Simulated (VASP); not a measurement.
# Cd2TeS (R3m) in VASP: a series of runs

The runs below take Cd2TeS through single point, with PBE.

Everything below comes from runs of VASP 6.6.1. Logs are shortened: lines on timing, memory, paths and dates and some standing lists are left out, and cuts for length are marked.

## (1) The cell of the first run

Symmetry: R3m, No. 160, trigonal system. The conventional cell has a = 4.394 Å, b = 4.394 Å, c = 21.608 Å, α = 90.00°, β = 90.00°, γ = 120.00°. S (site symmetry 3m) has 4 Cd at 2.54 to 2.63 Å within 3.3 Å. Te (site symmetry 3m) has 4 Cd at 2.78 to 2.83 Å within 3.7 Å. Within 3.5 Å of Cd (site symmetry 3m) lie 3 S at 2.63 Å and 1 Te at 2.83 Å. Within 3.3 Å of Cd (site symmetry 3m) lie 1 S at 2.54 Å and 3 Te at 2.78 Å.

## (2) Single point, PBE

File INCAR:

```
  PREC = Accurate
  ENCUT = 500
  EDIFF = 1E-6
  ISMEAR = -1
  SIGMA = 0.02
  LREAL = False
  LASPH = True
  NELM = 120
  ALGO = Normal
  ISIF = 2
  LWAVE = False
  LCHARG = False
  GGA = PE
  NBANDS = 26
  GGA_COMPAT = False
```

File KPOINTS:

```
regular mesh
0
Gamma
  6 6 6
```

File POSCAR:

```
Cd2TeS
1.0
    2.1969779915      1.2684258348      7.2028192718
   -2.1969779915      1.2684258348      7.2028192718
    0.0000000000     -2.5368516696      7.2028192718
S Te Cd
1 1 2
Direct
   -0.0013184667     -0.0013184667     -0.0013184667
    0.5020229123      0.5020229123      0.5020229123
    0.6331659094      0.6331659094      0.6331659094
    0.1161296449      0.1161296449      0.1161296449
```

Potentials or basis: VASP PAW PBE potentials, release 64 (S, Te, Cd).

Command:

```
> cat potpaw_PBE.64/S/POTCAR potpaw_PBE.64/Te/POTCAR potpaw_PBE.64/Cd/POTCAR > POTCAR
> mpirun -np 1 vasp_std > vasp.out
```

OUTCAR:

```text
PREC = Accurate
   ENCUT = 500
   EDIFF = 1E-6
   ISMEAR = -1
   LREAL = False
   LASPH = True
   NELM = 120
   ISIF = 2
   GGA = PE

 ion  position               nearest neighbor table
   1  0.999  0.999  0.999-   4 2.54   3 2.63   3 2.63   3 2.63
   2  0.502  0.502  0.502-   4 2.78   4 2.78   4 2.78   3 2.83
   3  0.633  0.633  0.633-   1 2.63   1 2.63   1 2.63   2 2.83
   4  0.116  0.116  0.116-   1 2.54   2 2.78   2 2.78   2 2.78

  LATTYP: Found a trigonal (rhomboedric) cell.
 ALAT       =     7.6365058669
 COS(alpha) =     0.8344641631

  Lattice vectors:

 A1 = (   2.1969779915,   1.2684258348,   7.2028192718)
 A2 = (  -2.1969779915,   1.2684258348,   7.2028192718)
 A3 = (   0.0000000000,  -2.5368516696,   7.2028192718)

Analysis of symmetry for initial positions (statically):
=====================================================================
 Subroutine PRICEL returns:
 Original cell was already a primitive cell.

 Routine SETGRP: Setting up the symmetry group for a
 trigonal (rhombohedral) supercell.

 Subroutine GETGRP returns: Found  6 space group operations
 (whereof  6 operations were pure point group operations)
 out of a pool of 12 trial point group operations.

The static configuration has the point symmetry C_3v.

Analysis of symmetry for dynamics (positions and initial velocities):
=====================================================================
 Subroutine PRICEL returns:
 Original cell was already a primitive cell.

 Routine SETGRP: Setting up the symmetry group for a
 trigonal (rhombohedral) supercell.

 Subroutine GETGRP returns: Found  6 space group operations
 (whereof  6 operations were pure point group operations)
 out of a pool of 12 trial point group operations.

The dynamic configuration has the point symmetry C_3v.

 Subroutine INISYM returns: Found  6 space group operations
 (whereof  6 operations are pure point group operations),
 and found     1 'primitive' translations

----------------------------------------------------------------------------------------

                                     Primitive cell

  volume of cell :     120.4327

  direct lattice vectors                    reciprocal lattice vectors
     2.196977991  1.268425835  7.202819272     0.227585348  0.131396462  0.046278175
    -2.196977991  1.268425835  7.202819272    -0.227585348  0.131396462  0.046278175
     0.000000000 -2.536851670  7.202819272     0.000000000 -0.262792923  0.046278175

  length of vectors
     7.636505867  7.636505867  7.636505867     0.266836636  0.266836636  0.266836636

  position of ions in fractional coordinates (direct lattice)
     0.998681533  0.998681533  0.998681533
     0.502022912  0.502022912  0.502022912
     0.633165909  0.633165909  0.633165909
     0.116129645  0.116129645  0.116129645

  ion indices of the primitive-cell ions
   primitive index   ion index
                 1           1
                 2           2
                 3           3
                 4           4

----------------------------------------------------------------------------------------

 KPOINTS: regular mesh

Automatic generation of k-mesh.
 Grid dimensions read from file:
 generate k-points for:    6    6    6

 Generating k-lattice:

  Cartesian coordinates                     Fractional coordinates (reciprocal lattice)
     0.037930891  0.021899410  0.007713029     0.166666667  0.000000000  0.000000000
    -0.037930891  0.021899410  0.007713029     0.000000000  0.166666667  0.000000000
     0.000000000 -0.043798821  0.007713029     0.000000000  0.000000000  0.166666667

  Length of vectors
     0.044472773  0.044472773  0.044472773

  Shift w.r.t. Gamma in fractional coordinates (k-lattice)
     0.000000000  0.000000000  0.000000000

 Subroutine IBZKPT returns following result:
 ===========================================

 Found     32 irreducible k-points:

 Following reciprocal coordinates:
            Coordinates               Weight
  0.000000  0.000000  0.000000      1.000000
  0.166667 -0.000000 -0.000000      6.000000
  0.333333  0.000000 -0.000000      6.000000
  0.500000  0.000000 -0.000000      3.000000
  0.166667  0.166667 -0.000000      6.000000
  0.333333  0.166667 -0.000000     12.000000
[... 16 lines left out ...]
  0.500000  0.500000  0.166667      6.000000
 -0.333333  0.500000  0.166667     12.000000
 [... further k-points ...]
   k-points           NKPTS =     32   k-points in BZ     NKDIM =     32   number of bands    NBANDS=     26
   number of dos      NEDOS =    301   number of ions     NIONS =      4
   total plane-waves  NPLWV = 175616
   dimension x,y,z NGX =    56 NGY =   56 NGZ =   56
   dimension x,y,z NGXF=   112 NGYF=  112 NGZF=  112
   ions per type =               1   1   2
   NGX,Y,Z   is equivalent  to a cutoff of  12.19, 12.19, 12.19 a.u.
   NGXF,Y,Z  is equivalent  to a cutoff of  24.38, 24.38, 24.38 a.u.
 SYSTEM =  unknown system
   PREC   = accura    normal or accurate (medium, high low for compatibility)
   ISTART =      0    job   : 0-new  1-cont  2-samecut
   ICHARG =      2    charge: 1-file 2-atom 10-const
   ISPIN  =      1    spin polarized calculation?
   LNONCOLLINEAR =      F non collinear calculations
   LSORBIT =      F    spin-orbit coupling
   LASPH  =      T    aspherical Exc in radial PAW
   ENCUT  =  500.0 eV  36.75 Ry    6.06 a.u.  13.92 13.92 13.92*2*pi/ulx,y,z
   NELM   =    120;   NELMIN=  2; NELMDL= -5     # of ELM steps
   EDIFF  = 0.1E-05   stopping-criterion for ELM
   LREAL  =      F    real-space projection
   EDIFFG = 0.1E-04   stopping-criterion for IOM
   NSW    =      0    number of steps for IOM
   IBRION =     -1    ionic relax: 0-MD 1-quasi-New 2-CG
   NFREE  =      0    steps in history (QN), initial steepest desc. (CG)
   ISIF   =      2    stress and relaxation
   ISYM   =      2    0-nonsym 1-usesym 2-fastsym
   POTIM  = 0.5000    time-step for ionic-motion
   TEBEG  =    0.0;   TEEND  =   0.0 temperature during run
   PSTRESS=    0.0 pullay stress
   NELECT =      36.0000    total number of electrons
   NUPDOWN=      -1.0000    fix difference up-down
   EMIN   =  10.00;   EMAX   =-10.00  energy-range for DOS
   EFERMI =   0.00;   METHOD = LEGACY
   ISMEAR =    -1;   SIGMA  =   0.02  broadening in eV -4-tet -1-fermi 0-gaus
   EFERMI_NEDOS =   21; number of points for ismear=-14 and -15
   IALGO  =     38    algorithm
   IMIX   =      4    mixing-type and parameters
     AMIX     =   0.40;   BMIX     =  1.00
     AMIX_MAG =   1.60;   BMIX_MAG =  1.00
  volume/ion in A,a.u.               =      30.11       203.18
  Fermi-wavevector in a.u.,A,eV,Ry     =   1.094614  2.068520 16.302212  1.198179
  Thomas-Fermi vector in A             =   2.230922
   LORBIT       =      0    0 simple, 1 ext, 2 COOP (PROOUT), +10 PAW based schemes
   GGA     = PE    functional components
   LHFCALC =     F    Hartree Fock is set to
   AEXX    =    0.0000 exact exchange contribution
   IVDW    =     0    specifies the selected vdW correction
   LEPSILON=     F    determine dielectric tensor
   LRPA    =     F    only Hartree local field effects (RPA)
 non-spin polarized calculation
  energy-cutoff  :      500.00
  volume of cell :      120.43
 maximum number of plane-waves:      3080
   NGX = 27   NGY = 27   NGZ = 27

 number of electron      35.9999998 magnetization

 Free energy of the ion-electron system (eV)
  ---------------------------------------------------
  ext. energy  EPLUGINS =         0.00000000
  ---------------------------------------------------
  free energy    TOTEN  =       -10.74415271 eV

  energy without entropy =      -10.74383976  energy(sigma->0) =      -10.74399623

 E-fermi :   2.2081     XC(G=0):  -8.7323

 val. band max:        2.1621250920   @ k =   0.0000   0.0000   0.0000
 cond. band min:       2.2268779623   @ k =   0.0000   0.0000   0.0000
 fundamental gap:      0.0647528702
 Fermi energy:         2.2080821150

 k-point     1 :       0.0000    0.0000    0.0000
  band No.  band energies     occupation
      1     -10.5748      2.00000
      2      -8.8977      2.00000
      3      -6.3348      2.00000
      4      -6.3348      2.00000
      5      -6.2824      2.00000
      6      -6.1271      2.00000
[... 18 lines left out ...]
     25       7.7161      0.00000
     26       8.9331      0.00000

 k-point     2 :       0.1667   -0.0000   -0.0000
  band No.  band energies     occupation
      1     -10.5216      2.00000
      2      -8.8215      2.00000
      3      -6.3013      2.00000
      4      -6.2927      2.00000
      5      -6.2555      2.00000
      6      -6.1118      2.00000
[... 18 lines left out ...]
     25       8.3038      0.00000
     26       8.9354      0.00000

 k-point     3 :       0.3333    0.0000   -0.0000
  band No.  band energies     occupation
      1     -10.4155      2.00000
      2      -8.6669      2.00000
      3      -6.2511      2.00000
      4      -6.2364      2.00000
      5      -6.1641      2.00000
      6      -6.0752      2.00000
[... 18 lines left out ...]
     25       9.1176      0.00000
     26       9.3505      0.00000

 k-point     4 :       0.5000    0.0000   -0.0000
  band No.  band energies     occupation
      1     -10.3629      2.00000
      2      -8.5895      2.00000
      3      -6.2377      2.00000
      4      -6.2062      2.00000
      5      -6.1454      2.00000
      6      -6.0531      2.00000
[... 18 lines left out ...]
     25       8.8065      0.00000
     26       9.5623      0.00000
[... 496 lines left out ...]
      1     -10.3648      2.00000
      2      -8.5898      2.00000
      3      -6.2384      2.00000
      4      -6.2180      2.00000
      5      -6.1369      2.00000
      6      -6.0608      2.00000
[... 18 lines left out ...]
     25       9.1283      0.00000
     26       9.6203      0.00000

 k-point    23 :       0.5000    0.5000    0.1667
  band No.  band energies     occupation
      1     -10.4112      2.00000
      2      -8.6680      2.00000
      3      -6.2558      2.00000
      4      -6.2458      2.00000
      5      -6.1326      2.00000
      6      -6.0797      2.00000
[... 18 lines left out ...]
     25       9.9483      0.00000
     26      10.0050      0.00000

 k-point    24 :      -0.3333    0.5000    0.1667
  band No.  band energies     occupation
      1     -10.3628      2.00000
      2      -8.5903      2.00000
      3      -6.2306      2.00000
      4      -6.2175      2.00000
      5      -6.1373      2.00000
      6      -6.0722      2.00000
[... 18 lines left out ...]
     25       9.4290      0.00000
     26      10.2018      0.00000

 [... further k-points ...]

------------------------ aborting loop because EDIFF is reached ----------------------------------------

  FORCE on cell =-STRESS in cart. coord.  units (eV):
  Direction    XX          YY          ZZ          XY          YZ          ZX
  --------------------------------------------------------------------------------------
  -------------------------------------------------------------------------------------
  Total        1.0152018      1.0152018      1.0449847      0.0000000     -0.0000000      0.0000000
  in kB       13.5057405     13.5057405     13.9019581      0.0000000     -0.0000000      0.0000000
  external PRESSURE =      13.6378130 kB  Pullay stress =       0.0000000 kB

 VOLUME and BASIS-vectors are now :
 -----------------------------------------------------------------------------
  energy-cutoff  :      500.00
  volume of cell :      120.43
      direct lattice vectors                 reciprocal lattice vectors
     2.196977991  1.268425835  7.202819272     0.227585348  0.131396462  0.046278175
    -2.196977991  1.268425835  7.202819272    -0.227585348  0.131396462  0.046278175
     0.000000000 -2.536851670  7.202819272     0.000000000 -0.262792923  0.046278175

 POSITION                                       TOTAL-FORCE (eV/Angst)
 -----------------------------------------------------------------------------------
      0.00000      0.00000     21.57997         0.000000     -0.000000     -0.019380
      0.00000      0.00000     10.84794         0.000000     -0.000000      0.024953
      0.00000      0.00000     13.68174         0.000000      0.000000     -0.011578
      0.00000      0.00000      2.50938         0.000000     -0.000000      0.006005
 -----------------------------------------------------------------------------------
    total drift:                               -0.000000     -0.000000     -0.000510

  FREE ENERGIE OF THE ION-ELECTRON SYSTEM (eV)
  ---------------------------------------------------
  free  energy   TOTEN  =       -10.7441527079 eV

  energy  without entropy=      -10.7438397564  energy(sigma->0) =      -10.74399623
```

Wall time 5 min (1 thread of Intel Xeon 8259CL, shared host); peak memory 0.46 GiB.

Results:

* Free energy: -10.7442 eV
* Pressure: 1.4 GPa
* Largest force: 0.025 eV/Å
* Band gap on the k mesh: 0.06 eV

Forces on the atoms (eV/Å):
```
S    0.000  0.000 -0.019
Te   0.000  0.000  0.025
Cd   0.000  0.000 -0.012
Cd   0.000  0.000  0.006
```

Caveat: spin-orbit coupling is left out, which moves the levels of the heavy elements.

## (3) Single point, PBE

File INCAR:

```
SYSTEM = Cd2TeS
PREC = Accurate ; ENCUT = 500
EDIFF = 1E-6 ; ISMEAR = 0
SIGMA = 0.01 ; LREAL = .False.
LASPH = .True. ; NELM = 120
ALGO = Normal ; ISIF = 2
LWAVE = .False. ; LCHARG = .False.
GGA = PE ; NBANDS = 26
GGA_COMPAT = .False.
```

File KPOINTS:

```
Automatic mesh
0
Gamma
  6 6 6
  0 0 0
```

POSCAR is that of step 2.

Potentials or basis: VASP PAW PBE potentials, release 64 (S, Te, Cd).

Command:

```
> cat potpaw_PBE.64/S/POTCAR potpaw_PBE.64/Te/POTCAR potpaw_PBE.64/Cd/POTCAR > POTCAR
> mpirun -np 1 vasp_std > vasp.out
```

Wall time 5.6 min (1 thread of Intel Xeon 8259CL, shared host); peak memory 0.46 GiB.

It converged, with:

```yaml
Free_energy: -10.7440 eV
Pressure: 1.4 GPa
Largest_force: 0.025 eV/Å
Band_gap_on_the_k_mesh: 0.06 eV
```

Forces in eV/Å, atoms in the order of the input:
```
S    0.000  0.000 -0.019
Te   0.000  0.000  0.025
Cd   0.000  0.000 -0.017
Cd   0.000  0.000  0.011
```

Levels at points of the mesh, in eV from the valence-band top:
```
           k point  band 15  band 16  band 17  band 18  band 19  band 20  band 21  band 22
(0.00, 0.00, 0.00)    -1.63    -0.68     0.00     0.00     0.06     2.31     5.05     5.05
(0.50, 0.00, 0.00)    -2.66    -2.36    -2.25    -1.14     2.64     3.27     4.03     4.57
(0.50, 0.50, 0.00)    -2.51    -2.34    -1.18    -0.90     1.71     2.62     2.88     5.50
(0.50, 0.50, 0.50)    -1.58    -1.58    -0.12    -0.12     1.25     2.55     4.50     5.49
```

Caveat: spin-orbit coupling is left out, which moves the levels of the heavy elements. A k mesh can miss the band edges.
